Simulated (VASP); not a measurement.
# CsPbBr3 (R-3c) in VASP: single point with PBE

Aim: the single point of CsPbBr3 with PBE.

All numbers are computed with VASP 6.6.1; they aren't measurements. Logs are shortened: lines on timing, memory, paths and dates and some standing lists are left out, and cuts for length are marked.

**1. The cell of the first run**

It takes space group R-3c (No. 167, trigonal). The conventional cell has a = 8.489 Å, b = 8.489 Å, c = 20.793 Å, α = 90.00°, β = 90.00°, γ = 120.00°. Within 4.9 Å of Cs (site symmetry 32) lie 12 Br at 3.64 to 4.84 Å. Pb (site symmetry -3) has 6 Br at 3.06 Å within 4.0 Å. Br (site symmetry 2) has 2 Pb at 3.06 Å and 1 Cs at 3.64 Å within 4.0 Å.

**2. Single point, PBE (atoms displaced along a vibrational mode)**

File INCAR:

```
PREC = Accurate
ENCUT = 520
EDIFF = 1E-6
ISMEAR = 0
SIGMA = 0.02
LREAL = False
LASPH = True
NELM = 60
ALGO = Normal
ISIF = 2
LWAVE = False
LCHARG = False
GGA = PE
NBANDS = 55
```

File KPOINTS:

```
Automatic mesh
0
Gamma
  6 6 6
```

File POSCAR:

```
CsPbBr3
1.0
    6.0024427099      6.0024427099      0.0000000000
    6.0024427099      0.0000000000      6.0024427099
    6.0024427099      0.0000000000     -6.0024427099
Cs Pb Br
2 2 6
Direct
    0.0000000000      0.0000000000      0.0000000000
    0.0000000000      0.5000000000      0.5000000000
    0.5000000000      0.2500000000      0.7500000000
    0.5000000000      0.7500000000      0.2500000000
    0.4293180978      0.0000000000      0.0000000000
    0.5706819022      0.5000000000      0.5000000000
    0.0000000000      0.5706819022      0.0000000000
    0.0000000000     -0.0706819022      0.5000000000
    0.4293180978      0.0706819022      0.5000000000
    0.5706819022      0.4293180978      0.0000000000
```

Potentials or basis: VASP PAW PBE potentials, release 64 (Cs_sv, Pb_d, Br).

Started as:

```console
$ cat potpaw_PBE.64/Cs_sv/POTCAR potpaw_PBE.64/Pb_d/POTCAR potpaw_PBE.64/Br/POTCAR > POTCAR
$ mpirun -np 1 vasp_std > vasp.out
```

OUTCAR:

```text
PREC = Accurate
   ENCUT = 520
   EDIFF = 1E-6
   ISMEAR = 0
   LREAL = False
   LASPH = True
   NELM = 60
   ISIF = 2
   GGA = PE

 ion  position               nearest neighbor table
   1  0.000  0.000  0.000-
   2  0.000  0.500  0.500-
   3  0.500  0.250  0.750-   5 3.06   6 3.06   8 3.06   9 3.06  10 3.06   7 3.06
   4  0.500  0.750  0.250-   5 3.06   6 3.06   7 3.06   9 3.06  10 3.06   8 3.06
   5  0.429  0.000  0.000-   3 3.06   4 3.06
   6  0.571  0.500  0.500-   3 3.06   4 3.06
   7  0.000  0.571  0.000-   3 3.06   4 3.06
   8  0.000  0.929  0.500-   4 3.06   3 3.06
   9  0.429  0.071  0.500-   3 3.06   4 3.06
  10  0.571  0.429  0.000-   3 3.06   4 3.06

  LATTYP: Found a face centered cubic cell.
 ALAT       =    12.0048854198

  Lattice vectors:

 A1 = (   6.0024427099,   6.0024427099,   0.0000000000)
 A2 = (   6.0024427099,   0.0000000000,  -6.0024427099)
 A3 = (   0.0000000000,   6.0024427099,  -6.0024427099)

Analysis of symmetry for initial positions (statically):
=====================================================================
 Subroutine PRICEL returns:
 Original cell was already a primitive cell.

 Routine SETGRP: Setting up the symmetry group for a
 face centered cubic supercell.

 Subroutine GETGRP returns: Found 12 space group operations
 (whereof  6 operations were pure point group operations)
 out of a pool of 48 trial point group operations.

The static configuration has the point symmetry D_3 .
 The point group associated with its full space group is D_3d.

Analysis of symmetry for dynamics (positions and initial velocities):
=====================================================================
 Subroutine PRICEL returns:
 Original cell was already a primitive cell.

 Routine SETGRP: Setting up the symmetry group for a
 face centered cubic supercell.

 Subroutine GETGRP returns: Found 12 space group operations
 (whereof  6 operations were pure point group operations)
 out of a pool of 48 trial point group operations.

The dynamic configuration has the point symmetry D_3 .
 The point group associated with its full space group is D_3d.

 Subroutine INISYM returns: Found 12 space group operations
 (whereof  6 operations are pure point group operations),
 and found     1 'primitive' translations

----------------------------------------------------------------------------------------

                                     Primitive cell

  volume of cell :     432.5278

  direct lattice vectors                    reciprocal lattice vectors
     6.002442710  6.002442710  0.000000000     0.000000000  0.166598841  0.000000000
     6.002442710  0.000000000  6.002442710     0.083299421 -0.083299421  0.083299421
     6.002442710  0.000000000 -6.002442710     0.083299421 -0.083299421 -0.083299421

  length of vectors
     8.488735888  8.488735888  8.488735888     0.166598841  0.144278829  0.144278829

  position of ions in fractional coordinates (direct lattice)
     0.000000000  0.000000000  0.000000000
     0.000000000  0.500000000  0.500000000
     0.500000000  0.250000000  0.750000000
     0.500000000  0.750000000  0.250000000
     0.429318098  0.000000000  0.000000000
     0.570681902  0.500000000  0.500000000
     0.000000000  0.570681902  0.000000000
     0.000000000  0.929318098  0.500000000
     0.429318098  0.070681902  0.500000000
     0.570681902  0.429318098  0.000000000

  ion indices of the primitive-cell ions
   primitive index   ion index
                 1           1
                 2           2
                 3           3
                 4           4
                 5           5
                 6           6
                 7           7
                 8           8
                 9           9
                10          10

----------------------------------------------------------------------------------------

 KPOINTS: Automatic mesh

Automatic generation of k-mesh.
 Grid dimensions read from file:
 generate k-points for:    6    6    6

 Generating k-lattice:

  Cartesian coordinates                     Fractional coordinates (reciprocal lattice)
     0.000000000  0.027766474  0.000000000     0.166666667  0.000000000  0.000000000
     0.013883237 -0.013883237  0.013883237     0.000000000  0.166666667  0.000000000
     0.013883237 -0.013883237 -0.013883237     0.000000000  0.000000000  0.166666667

  Length of vectors
     0.027766474  0.024046471  0.024046471

  Shift w.r.t. Gamma in fractional coordinates (k-lattice)
     0.000000000  0.000000000  0.000000000

 Subroutine IBZKPT returns following result:
 ===========================================

 Found     32 irreducible k-points:

 Following reciprocal coordinates:
            Coordinates               Weight
  0.000000  0.000000  0.000000      1.000000
  0.166667  0.000000  0.000000      6.000000
  0.333333  0.000000  0.000000      6.000000
  0.500000  0.000000  0.000000      3.000000
  0.000000  0.166667  0.000000      6.000000
  0.000000  0.000000 -0.166667      2.000000
[... 16 lines left out ...]
  0.000000  0.000000  0.500000      1.000000
  0.166667  0.500000  0.000000     12.000000
 [... further k-points ...]
   k-points           NKPTS =     32   k-points in BZ     NKDIM =     32   number of bands    NBANDS=     55
   number of dos      NEDOS =    301   number of ions     NIONS =     10
   total plane-waves  NPLWV = 262144
   dimension x,y,z NGX =    64 NGY =   64 NGZ =   64
   dimension x,y,z NGXF=   128 NGYF=  128 NGZF=  128
   ions per type =               2   2   6
   NGX,Y,Z   is equivalent  to a cutoff of  12.53, 12.53, 12.53 a.u.
   NGXF,Y,Z  is equivalent  to a cutoff of  25.07, 25.07, 25.07 a.u.
 SYSTEM =  unknown system
   PREC   = accura    normal or accurate (medium, high low for compatibility)
   ISTART =      0    job   : 0-new  1-cont  2-samecut
   ICHARG =      2    charge: 1-file 2-atom 10-const
   ISPIN  =      1    spin polarized calculation?
   LNONCOLLINEAR =      F non collinear calculations
   LSORBIT =      F    spin-orbit coupling
   LASPH  =      T    aspherical Exc in radial PAW
   ENCUT  =  520.0 eV  38.22 Ry    6.18 a.u.  15.78 15.78 15.78*2*pi/ulx,y,z
   NELM   =     60;   NELMIN=  2; NELMDL= -5     # of ELM steps
   EDIFF  = 0.1E-05   stopping-criterion for ELM
   LREAL  =      F    real-space projection
   EDIFFG = 0.1E-04   stopping-criterion for IOM
   NSW    =      0    number of steps for IOM
   IBRION =     -1    ionic relax: 0-MD 1-quasi-New 2-CG
   NFREE  =      0    steps in history (QN), initial steepest desc. (CG)
   ISIF   =      2    stress and relaxation
   ISYM   =      2    0-nonsym 1-usesym 2-fastsym
   POTIM  = 0.5000    time-step for ionic-motion
   TEBEG  =    0.0;   TEEND  =   0.0 temperature during run
   PSTRESS=    0.0 pullay stress
   NELECT =      88.0000    total number of electrons
   NUPDOWN=      -1.0000    fix difference up-down
   EMIN   =  10.00;   EMAX   =-10.00  energy-range for DOS
   EFERMI =   0.00;   METHOD = LEGACY
   ISMEAR =     0;   SIGMA  =   0.02  broadening in eV -4-tet -1-fermi 0-gaus
   EFERMI_NEDOS =   21; number of points for ismear=-14 and -15
   IALGO  =     38    algorithm
   IMIX   =      4    mixing-type and parameters
     AMIX     =   0.40;   BMIX     =  1.00
     AMIX_MAG =   1.60;   BMIX_MAG =  1.00
  volume/ion in A,a.u.               =      43.25       291.88
  Fermi-wavevector in a.u.,A,eV,Ry     =   0.962863  1.819547 12.614024  0.927105
  Thomas-Fermi vector in A             =   2.092358
   LORBIT       =      0    0 simple, 1 ext, 2 COOP (PROOUT), +10 PAW based schemes
   GGA     = PE    functional components
   LHFCALC =     F    Hartree Fock is set to
   AEXX    =    0.0000 exact exchange contribution
   IVDW    =     0    specifies the selected vdW correction
   LEPSILON=     F    determine dielectric tensor
   LRPA    =     F    only Hartree local field effects (RPA)
 non-spin polarized calculation
 Gauss-broadening in eV      SIGMA  =   0.02
  energy-cutoff  :      520.00
  volume of cell :      432.53
 maximum number of plane-waves:     11702
   NGX = 31   NGY = 31   NGZ = 31

 number of electron      88.0000019 magnetization

 Free energy of the ion-electron system (eV)
  ---------------------------------------------------
  ext. energy  EPLUGINS =         0.00000000
  ---------------------------------------------------
  free energy    TOTEN  =       -31.87462208 eV

  energy without entropy =      -31.87462208  energy(sigma->0) =      -31.87462208

 E-fermi :   0.2101     XC(G=0):  -7.3672

 val. band max:        0.1292926920   @ k =   0.0000   0.0000   0.0000
 cond. band min:       2.2993311828   @ k =   0.0000   0.0000   0.0000
 fundamental gap:      2.1700384909
 Fermi energy:         0.2100753654

 k-point     1 :       0.0000    0.0000    0.0000
  band No.  band energies     occupation
      1     -20.4024      2.00000
      2     -20.4000      2.00000
      3     -16.2662      2.00000
      4     -16.2662      2.00000
      5     -16.2191      2.00000
      6     -16.2191      2.00000
[... 47 lines left out ...]
     54       5.8253      0.00000
     55       5.9468      0.00000

 k-point     2 :       0.1667    0.0000    0.0000
  band No.  band energies     occupation
      1     -20.4022      2.00000
      2     -20.4002      2.00000
      3     -16.2662      2.00000
      4     -16.2586      2.00000
      5     -16.2272      2.00000
      6     -16.2191      2.00000
[... 47 lines left out ...]
     54       5.9627      0.00000
     55       6.0378      0.00000
[... 1216 lines left out ...]
     54       5.9848      0.00000
     55       5.9848      0.00000

 k-point    24 :       0.1667    0.5000    0.0000
  band No.  band energies     occupation
      1     -20.4015      2.00000
      2     -20.4008      2.00000
      3     -16.2565      2.00000
      4     -16.2431      2.00000
      5     -16.2430      2.00000
      6     -16.2294      2.00000
[... 47 lines left out ...]
     54       6.0157      0.00000
     55       6.2191      0.00000

 [... further k-points ...]

------------------------ aborting loop because EDIFF is reached ----------------------------------------

  FORCE on cell =-STRESS in cart. coord.  units (eV):
  Direction    XX          YY          ZZ          XY          YZ          ZX
  --------------------------------------------------------------------------------------
  -------------------------------------------------------------------------------------
  Total       -1.0517540     -1.0517540     -1.0517540      0.3150490     -0.3150490      0.3150490
  in kB       -3.8959258     -3.8959258     -3.8959258      1.1670102     -1.1670102      1.1670102
  external PRESSURE =      -3.8959258 kB  Pullay stress =       0.0000000 kB

 VOLUME and BASIS-vectors are now :
 -----------------------------------------------------------------------------
  energy-cutoff  :      520.00
  volume of cell :      432.53
      direct lattice vectors                 reciprocal lattice vectors
     6.002442710  6.002442710  0.000000000     0.000000000  0.166598841  0.000000000
     6.002442710  0.000000000  6.002442710     0.083299421 -0.083299421  0.083299421
     6.002442710  0.000000000 -6.002442710     0.083299421 -0.083299421 -0.083299421

 POSITION                                       TOTAL-FORCE (eV/Angst)
 -----------------------------------------------------------------------------------
      0.00000      0.00000      0.00000         0.000000      0.000000     -0.000000
      6.00244      0.00000      0.00000         0.000000      0.000000     -0.000000
      9.00366      3.00122     -3.00122         0.000000      0.000000     -0.000000
      9.00366      3.00122      3.00122         0.000000     -0.000000     -0.000000
      2.57696      2.57696      0.00000         0.041702      0.041702     -0.000000
      9.42793      3.42549      0.00000        -0.041702     -0.041702     -0.000000
      3.42549      0.00000      3.42549        -0.041702      0.000000     -0.041702
      8.57940      0.00000      2.57696         0.041702      0.000000      0.041702
      6.00244      2.57696     -2.57696         0.000000      0.041702     -0.041702
      6.00244      3.42549      2.57696         0.000000     -0.041702      0.041702
 -----------------------------------------------------------------------------------
    total drift:                               -0.000000      0.000000      0.000000

  FREE ENERGIE OF THE ION-ELECTRON SYSTEM (eV)
  ---------------------------------------------------
  free  energy   TOTEN  =       -31.8746220807 eV

  energy  without entropy=      -31.8746220807  energy(sigma->0) =      -31.87462208
```

Run time: 13 min. Hardware: 1 thread of Intel Xeon Platinum 8488C (Sapphire Rapids), shared host; peak memory 0.97 GiB.

What came out:

| Quantity | Value |
| --- | --- |
| Free energy | -31.8746 eV |
| Pressure | -0.4 GPa |
| Largest force | 0.059 eV/Å |
| Band gap on the k mesh | 2.17 eV |

Forces on the atoms (eV/Å):
```
Cs   0.000  0.000  0.000
Cs   0.000  0.000  0.000
Pb   0.000  0.000  0.000
Pb   0.000  0.000  0.000
Br   0.042  0.042  0.000
Br  -0.042 -0.042  0.000
Br  -0.042  0.000 -0.042
Br   0.042  0.000  0.042
Br   0.000  0.042 -0.042
Br   0.000 -0.042  0.042
```

Caveat: the cell differs from its parent crystal (atoms displaced along a vibrational mode); spin-orbit coupling is left out, which moves the levels of the heavy elements.
